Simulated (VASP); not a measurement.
All values below come from r2SCAN meta-GGA, VASP's PBE PAW potentials (set 64) (plane waves; VASP).

Input for VASP

**INCAR**
```
SYSTEM = PrMg3
PREC = Accurate
ENCUT = 480
EDIFF = 1E-7
NELM = 100
ALGO = Normal
LREAL = .FALSE.
LASPH = .TRUE.
ISMEAR = 1
SIGMA = 0.1
METAGGA = R2SCAN
LMIXTAU = .TRUE.
LMAXMIX = 6
LWAVE = .FALSE.
LCHARG = .FALSE.
ISIF = 3
IBRION = 2
NSW = 40
EDIFFG = -0.01
PSTRESS = 100
```

KPOINTS:
```
Automatic mesh
0
G
  8 8 8
```

POSCAR:
```
PrMg3
1
    0.0000000000     3.4952909151     3.4952909151
    3.4952909151     0.0000000000     3.4952909151
    3.4952909151     3.4952909151     0.0000000000
Pr Mg
1 3
Direct
  0.0000000000   0.0000000000   0.0000000000
  0.5000000000   0.5000000000   0.5000000000
  0.7500000000   0.7500000000   0.7500000000
  0.2500000000   0.2500000000   0.2500000000
```

POTCAR, in this order: Pr_3 Mg (PBE.64 set). Program: vasp_std.

The 4f electrons are frozen in the core of the lanthanide potential, so 4f levels, which can set the real gap, and their magnetism are missing.

Question: Estimate the energy per atom (σ→0, without the pressure–volume term), band gap (on the k-mesh).

Answer: 
energy per atom (σ→0): -10.488 eV/atom
band gap (on the k-mesh): none (metal, semimetal or under 0.01 eV)

OSZICAR:
```
...
DAV:  17    -0.419546840289E+02   -0.39200E-04   -0.42738E-05   720   0.657E-02    0.721E-03
DAV:  18    -0.419546792757E+02    0.47533E-05   -0.42370E-06   860   0.224E-02    0.410E-03
DAV:  19    -0.419546801184E+02   -0.84269E-06   -0.26625E-06   908   0.130E-02    0.117E-03
DAV:  20    -0.419546791981E+02    0.92031E-06   -0.42476E-07   848   0.697E-03    0.694E-04
DAV:  21    -0.419546794388E+02   -0.24071E-06   -0.37457E-08   432   0.178E-03    0.454E-04
DAV:  22    -0.419546793026E+02    0.13622E-06   -0.29867E-08   412   0.176E-03    0.146E-04
DAV:  23    -0.419546793903E+02   -0.87784E-07   -0.10406E-08   416   0.111E-03
   1 F= -.36624162E+02 E0= -.36623001E+02  d E =-.366242E+02
```

The structure comes from a computed database's PrMg3 entry (Fm-3m); how it stands against other phases isn't given here. It was relaxed first under an external pressure of 10 GPa. With PSTRESS set, F and E0 in the last line of OSZICAR include the pressure–volume term (they are enthalpies), while the energy per atom leaves it out. The electron count is odd and the run is not spin-polarised, which forces a metal.
